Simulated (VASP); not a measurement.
These are r2SCAN meta-GGA, VASP's PBE PAW potentials (set 64) (plane waves; VASP 6.6.1) values and carry that method's errors.

Input for VASP

INCAR:
```
! general
SYSTEM   =  Co
PREC     =  Accurate
ENCUT    =  400
LREAL    =  .False.
LASPH    =  .True.

! electronic loop
EDIFF    =  1E-6
NELM     =  100
ALGO     =  Normal
LMAXMIX  =  4
LMIXTAU  =  .True.

! smearing
ISMEAR   =  0
SIGMA    =  0.05

! functional
METAGGA  =  R2SCAN

! spin
ISPIN    =  2

! ions
ISIF     =  2

! output
LWAVE    =  .False.
LCHARG   =  .False.
LORBIT   =  11
```

**POSCAR**
```
Co
2.4626750
  0.9999998683   0.0000000000   0.0000000000
 -0.4999999341   0.8660253707   0.0000000000
  0.0000000000   0.0000000000   1.6302374593
Co
2
direct
  0.3333330000   0.6666670000   0.2500000000
  0.6666670000   0.3333330000   0.7500000000
```

### KPOINTS
```
Automatic mesh
0
Gamma
18 18 10
0 0 0
```

POTCAR, in this order: Co (PBE.64 set). Program: vasp_std. The INCAR's line for the spin-polarised start is left out here.

Output of the run:

### OUTCAR
```
 ion  position               nearest neighbor table
   1  0.333  0.667  0.250-   2 2.46   2 2.46   2 2.46   2 2.46   2 2.46   2 2.46
   2  0.667  0.333  0.750-   1 2.46   1 2.46   1 2.46   1 2.46   1 2.46   1 2.46
  LATTYP: Found a hexagonal cell.
 ALAT       =     2.4626746756
 C/A-ratio  =     1.6302376741
 Subroutine PRICEL returns:
 Original cell was already a primitive cell.
 Subroutine GETGRP returns: Found 24 space group operations
The static configuration has the point symmetry D_3d.
 The point group associated with its full space group is D_6h.
The dynamic configuration has the point symmetry D_3d.
The overall configuration has the point symmetry D_3d.
 Subroutine INISYM returns: Found 24 space group operations
 Subroutine IBZKPT returns following result:
 Found    222 irreducible k-points:

 Following reciprocal coordinates:
            Coordinates               Weight
  0.000000  0.000000  0.000000      1.000000
  0.055556 -0.000000  0.000000      6.000000
  0.111111 -0.000000  0.000000      6.000000
  0.166667  0.000000  0.000000      6.000000
  0.222222 -0.000000  0.000000      6.000000
  0.277778 -0.000000  0.000000      6.000000
  0.333333  0.000000  0.000000      6.000000
  0.388889  0.000000  0.000000      6.000000
  0.444444 -0.000000  0.000000      6.000000
  0.500000 -0.000000  0.000000      3.000000
  0.055556  0.055556  0.000000      6.000000
  0.111111  0.055556  0.000000     12.000000
  0.166667  0.055556  0.000000     12.000000
  0.222222  0.055556  0.000000     12.000000
  0.277778  0.055556  0.000000     12.000000
  0.333333  0.055556  0.000000     12.000000
  0.388889  0.055556  0.000000     12.000000
  0.444444  0.055556  0.000000     12.000000
  0.111111  0.111111  0.000000      6.000000
  0.166667  0.111111  0.000000     12.000000
  0.222222  0.111111  0.000000     12.000000
...
```

### OSZICAR
```
       N       E                     dE             d eps       ncg     rms          rms(c)
DAV:   1     0.573013276730E+02    0.57301E+02   -0.72832E+03 13607   0.137E+03
DAV:   2    -0.293879576874E+02   -0.86689E+02   -0.80403E+02 13362   0.245E+02
DAV:   3    -0.314478678436E+02   -0.20599E+01   -0.20141E+01 15910   0.528E+01
DAV:   4    -0.314839745322E+02   -0.36107E-01   -0.36100E-01 19294   0.516E+00
DAV:   5    -0.314842350619E+02   -0.26053E-03   -0.26053E-03 16497   0.433E-01    0.179E+01
DAV:   6    -0.271845241526E+02    0.42997E+01   -0.23222E+01 14853   0.101E+02    0.102E+01
DAV:   7    -0.264150813372E+02    0.76944E+00   -0.27428E+00 15763   0.331E+01    0.535E+00
DAV:   8    -0.264380951565E+02   -0.23014E-01   -0.86123E-02 18441   0.281E+00    0.223E+00
DAV:   9    -0.264159520327E+02    0.22143E-01   -0.19413E-02 17384   0.220E+00    0.760E-01
DAV:  10    -0.264134689384E+02    0.24831E-02   -0.14550E-02 17286   0.220E+00    0.319E-01
DAV:  11    -0.264132961701E+02    0.17277E-03   -0.15892E-03 16050   0.710E-01    0.143E-01
DAV:  12    -0.264133960019E+02   -0.99832E-04   -0.63355E-05 17480   0.128E-01    0.646E-02
DAV:  13    -0.264134143991E+02   -0.18397E-04   -0.19465E-05 18487   0.537E-02    0.266E-02
DAV:  14    -0.264134210568E+02   -0.66578E-05   -0.65650E-06 15042   0.360E-02    0.145E-02
DAV:  15    -0.264134212512E+02   -0.19433E-06   -0.93347E-07  7656   0.197E-02
   1 F= -.26413421E+02 E0= -.26412205E+02  d E =-.243269E-02  mag=     3.4778
```

### OUTCAR
```
------------------------ aborting loop because EDIFF is reached ----------------------------------------
  FORCE on cell =-STRESS in cart. coord.  units (eV):
  Direction    XX          YY          ZZ          XY          YZ          ZX
  --------------------------------------------------------------------------------------
  Total        0.2416438      0.2416439      0.0141636      0.0000000     -0.0000000      0.0000000
  in kB       18.3604591     18.3604625      1.0761711      0.0000000     -0.0000000      0.0000000
  external PRESSURE =      12.5990309 kB  Pullay stress =       0.0000000 kB
  volume of cell :       21.09
      direct lattice vectors                 reciprocal lattice vectors
     2.462674676  0.000000000  0.000000000     0.406062567  0.234440310  0.000000000
    -1.231337338  2.132739030  0.000000000     0.000000000  0.468880621  0.000000000
     0.000000000  0.000000000  4.014745035     0.000000000  0.000000000  0.249081820
 POSITION                                       TOTAL-FORCE (eV/Angst)
 -----------------------------------------------------------------------------------
     -0.00000      1.42183      1.00369        -0.000000      0.000000      0.000000
      1.23134      0.71091      3.01106         0.000000     -0.000000      0.000000
 -----------------------------------------------------------------------------------
    total drift:                                0.000029     -0.000017     -0.000016
  FREE ENERGIE OF THE ION-ELECTRON SYSTEM (eV)
  ---------------------------------------------------
  free  energy   TOTEN  =       -26.4134212512 eV

  energy  without entropy=      -26.4109885583  energy(sigma->0) =      -26.41220490

 total charge

# of ion       s       p       d       tot
------------------------------------------
    1        0.523   0.585   7.242   8.351
    2        0.523   0.585   7.242   8.351
--------------------------------------------------
tot          1.046   1.171  14.484  16.701

 magnetization (x)

# of ion       s       p       d       tot
------------------------------------------
    1       -0.013  -0.085   1.895   1.797
    2       -0.013  -0.085   1.895   1.797
--------------------------------------------------
tot         -0.025  -0.170   3.789   3.594
```
(Selected blocks of OUTCAR.)

File OUTCAR:
```
 val. band max:       10.7303130124   @ k =   0.1667   0.1111   0.2000

 cond. band min:      10.7378983308   @ k =   0.1667   0.0556   0.1000


 Fermi energy:        10.7333431881

 spin component 1

 k-point     1 :       0.0000    0.0000    0.0000
  band No.  band energies     occupation
      1       1.2147      1.00000
      2       4.8330      1.00000
      3       7.2890      1.00000
      4       7.3538      1.00000
      5       7.3541      1.00000
      6       7.6625      1.00000
      7       7.6629      1.00000
      8       8.0268      1.00000
      9       8.0269      1.00000
     10       9.1350      1.00000
     11       9.1351      1.00000
     12      10.3941      1.00000
     13      17.0500      0.00000
     14      33.7799      0.00000
     15      36.6975      0.00000

 k-point     2 :       0.0556   -0.0000    0.0000
  band No.  band energies     occupation
      1       1.3301      1.00000
      2       4.9009      1.00000
      3       7.1807      1.00000
      4       7.4068      1.00000
      5       7.4491      1.00000
      6       7.6375      1.00000
      7       7.7101      1.00000
      8       7.9713      1.00000
      9       7.9938      1.00000
     10       8.7289      1.00000
     11       9.1488      1.00000
     12      10.9330      0.00000
     13      17.0721      0.00000
     14      32.9252      0.00000
     15      34.8891      0.00000

 k-point     3 :       0.1111   -0.0000    0.0000
  band No.  band energies     occupation
      1       1.6705      1.00000
      2       5.0892      1.00000
      3       7.0164      1.00000
      4       7.5234      1.00000
      5       7.5622      1.00000
      6       7.6350      1.00000
      7       7.7107      1.00000
      8       7.8480      1.00000
      9       7.9038      1.00000
     10       8.2357      1.00000
     11       9.1838      1.00000
     12      11.9212      0.00000
     13      17.1430      0.00000
...
```

The run has a spin-polarised start.

The structure comes from a computed database's Co entry (P6_3/mmc); how it stands against other phases isn't given here. It was relaxed beforehand, but the cell isn't at equilibrium at the settings of this run: about 18 kB of stress remains in the plane and 1 kB along c.
